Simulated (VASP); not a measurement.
A convergence study with VASP on CsBr (space group no. 221 when undisturbed): a few settings are varied, all else stays as given below, so the limit is that of these other settings. One atom is moved off its site, so that forces are finite.

```xyz
2
Lattice="4.2686 0.0000 0.0000 0.0000 4.2686 0.0000 0.0000 0.0000 4.2686" Properties=species:S:1:pos:R:3 pbc="T T T"
Cs     0.0000     0.0000     0.0500
Br     2.1343     2.1343     2.1343
```

Calculation: PBE GGA, VASP's PBE PAW potentials (set 64) (plane waves; VASP 6.6.1). The last row used: 300 eV cut-off, 6×6×6 Γ-centred mesh, Fermi-Dirac smearing of 0.020 eV, potentials Cs_sv Br.

Unless said otherwise, spin-orbit coupling is left out, though it shifts the bands of the heavy elements here. Gaps are read on the run's mesh, which can miss a band edge.

```json
[
 {"setting": "EDIFF = 1E-01", "E (eV/atom)": "-2.9964", "pressure (GPa)": "0.50", "largest force (eV/Å)": "0.045", "gap on the mesh (eV)": "4.527", "irreducible k-points": "40"},
 {"setting": "EDIFF = 1E-02", "E (eV/atom)": "-2.9979", "pressure (GPa)": "1.48", "largest force (eV/Å)": "0.047", "gap on the mesh (eV)": "4.574", "irreducible k-points": "40"},
 {"setting": "EDIFF = 1E-03", "E (eV/atom)": "-2.9981", "pressure (GPa)": "1.31", "largest force (eV/Å)": "0.047", "gap on the mesh (eV)": "4.552", "irreducible k-points": "40"},
 {"setting": "EDIFF = 1E-04", "E (eV/atom)": "-2.9981", "pressure (GPa)": "1.27", "largest force (eV/Å)": "0.048", "gap on the mesh (eV)": "4.559", "irreducible k-points": "40"},
 {"setting": "EDIFF = 1E-05", "E (eV/atom)": "-2.9981", "pressure (GPa)": "1.30", "largest force (eV/Å)": "0.048", "gap on the mesh (eV)": "[?]", "irreducible k-points": "40"},
 {"setting": "EDIFF = 1E-06", "E (eV/atom)": "-2.9981", "pressure (GPa)": "1.30", "largest force (eV/Å)": "0.048", "gap on the mesh (eV)": "4.563", "irreducible k-points": "40"},
 {"setting": "EDIFF = 1E-07", "E (eV/atom)": "-2.9981", "pressure (GPa)": "1.30", "largest force (eV/Å)": "0.048", "gap on the mesh (eV)": "4.563", "irreducible k-points": "40"},
 {"setting": "EDIFF = 1E-08", "E (eV/atom)": "-2.9981", "pressure (GPa)": "1.30", "largest force (eV/Å)": "0.048", "gap on the mesh (eV)": "4.563", "irreducible k-points": "40"},
 {"setting": "EDIFF = 1E-10", "E (eV/atom)": "-2.9981", "pressure (GPa)": "1.30", "largest force (eV/Å)": "0.048", "gap on the mesh (eV)": "4.563", "irreducible k-points": "40"},
 {"setting": "EDIFF = 1E-12", "E (eV/atom)": "-2.9981", "pressure (GPa)": "1.30", "largest force (eV/Å)": "0.048", "gap on the mesh (eV)": "4.563", "irreducible k-points": "40"}
]
```

Question: One entry is withheld; estimate it from the converged rows.

Answer: 
- EDIFF = 1E-05, gap on the mesh (eV): 4.564

Left out are rungs that failed or repeat a setting and relaxations that didn't move; long series are thinned to 24 rows.

The structure is a typed CsBr crystal (space group no. 221). The cell was not relaxed at this level, it is distorted from the ideal structure.
